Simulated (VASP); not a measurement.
These are PBE GGA with D3 dispersion (zero damping), VASP's PBE PAW potentials (set 64) (plane waves; VASP 6.6.1) values and carry that method's errors.

The input files of a VASP run:

### INCAR
```
# general
SYSTEM   =  Al3Sc
PREC     =  Accurate
ENCUT    =  520
LREAL    =  .FALSE.
LASPH    =  .TRUE.
ICHARG   =  11

# electronic loop
EDIFF    =  1E-7
NELM     =  100
ALGO     =  Normal
LMAXMIX  =  4

# smearing
ISMEAR   =  0
SIGMA    =  0.05

# functional
GGA      =  PE
IVDW     =  11

# output
LWAVE    =  .FALSE.
LCHARG   =  .FALSE.
LORBIT   =  11
```

KPOINTS:
```
k-points along high-symmetry lines
15
Line-mode
Reciprocal
  0.000000   0.000000   0.000000 ! GAMMA
  0.000000   0.500000   0.000000 ! X

  0.000000   0.500000   0.000000 ! X
  0.500000   0.500000   0.000000 ! M

  0.500000   0.500000   0.000000 ! M
  0.000000   0.000000   0.000000 ! GAMMA

  0.000000   0.000000   0.000000 ! GAMMA
  0.500000   0.500000   0.500000 ! R

  0.500000   0.500000   0.500000 ! R
  0.000000   0.500000   0.000000 ! X

  0.500000   0.500000   0.500000 ! R
  0.500000   0.500000   0.000000 ! M
```

### POSCAR
```
Al3Sc
4.065030
  1.0000000152   0.0000000000   0.0000000000
  0.0000000000   1.0000000152   0.0000000000
  0.0000000000   0.0000000000   1.0000000152
Sc Al
1 3
direct
  0.0000000000   0.0000000000   0.0000000000
  0.0000000000   0.5000000000   0.5000000000
  0.5000000000   0.0000000000   0.5000000000
  0.5000000000   0.5000000000   0.0000000000
```

POTCAR, in this order: Sc_sv Al (PBE.64 set). Program: vasp_std. Read from the step before: CHGCAR.

What VASP printed:

**OSZICAR**
```
       N       E                     dE             d eps       ncg     rms          rms(c)
DAV:   1     0.117256117270E+03    0.11726E+03   -0.85585E+03  2520   0.130E+03
DAV:   2    -0.117187934399E+02   -0.12897E+03   -0.12689E+03  2556   0.358E+02
DAV:   3    -0.193815186059E+02   -0.76627E+01   -0.71771E+01  3934   0.732E+01
DAV:   4    -0.195182508120E+02   -0.13673E+00   -0.13645E+00  3356   0.102E+01
DAV:   5    -0.195222740957E+02   -0.40233E-02   -0.40223E-02  3606   0.180E+00
DAV:   6    -0.195223745809E+02   -0.10049E-03   -0.10048E-03  3546   0.303E-01
DAV:   7    -0.195223767422E+02   -0.21613E-05   -0.21609E-05  3742   0.467E-02
DAV:   8    -0.195223767880E+02   -0.45744E-07   -0.46391E-07  2756   0.579E-03
   1 F= -.20470599E+02 E0= -.20470043E+02  d E =-.111054E-02
```

OUTCAR:
```
 val. band max:        7.2355458144   @ k =   0.2857   0.5000   0.0000

 cond. band min:       7.2738339574   @ k =   0.3214   0.3214   0.0000



 k-point     1 :       0.0000    0.0000    0.0000
  band No.  band energies     occupation
      1     -41.4810      2.00000
      2     -20.1911      2.00000
      3     -20.1911      2.00000
      4     -20.1911      2.00000
      5      -2.6947      2.00000
      6       4.7869      2.00000
      7       4.7869      2.00000
      8       5.6007      2.00000
      9       5.6007      2.00000
     10       5.6007      2.00000
     11       8.6845      0.00000
     12       8.7461      0.00000
     13       8.7461      0.00000
     14       8.7461      0.00000

 k-point     2 :       0.0000    0.0357    0.0000
  band No.  band energies     occupation
      1     -41.4810      2.00000
      2     -20.1916      2.00000
      3     -20.1911      2.00000
      4     -20.1911      2.00000
      5      -2.6827      2.00000
      6       4.6362      2.00000
      7       4.7962      2.00000
      8       5.6021      2.00000
      9       5.6021      2.00000
     10       5.7165      2.00000
     11       8.7382      0.00000
     12       8.7385      0.00000
     13       8.7385      0.00000
     14       8.7500      0.00000

 k-point     3 :       0.0000    0.0714    0.0000
  band No.  band energies     occupation
      1     -41.4810      2.00000
      2     -20.1929      2.00000
      3     -20.1910      2.00000
      4     -20.1910      2.00000
      5      -2.6469      2.00000
      6       4.3119      2.00000
      7       4.8241      2.00000
      8       5.6062      2.00000
      9       5.6062      2.00000
     10       5.9412      2.00000
     11       8.7168      0.00000
     12       8.7168      0.00000
     13       8.7615      0.00000
     14       8.8923      0.00000

 k-point     4 :       0.0000    0.1071    0.0000
  band No.  band energies     occupation
      1     -41.4809      2.00000
...
```

The density is held fixed in this step, so its total energy and stress have no physical meaning.

The compound is Al3Sc in the L1_2 structure. It was relaxed first. It is a metal: a band crosses the Fermi level between Γ and X, so the "val. band max" and "cond. band min" in the OUTCAR are only the highest filled and lowest empty levels among the sampled k-points, and their difference is no band gap.
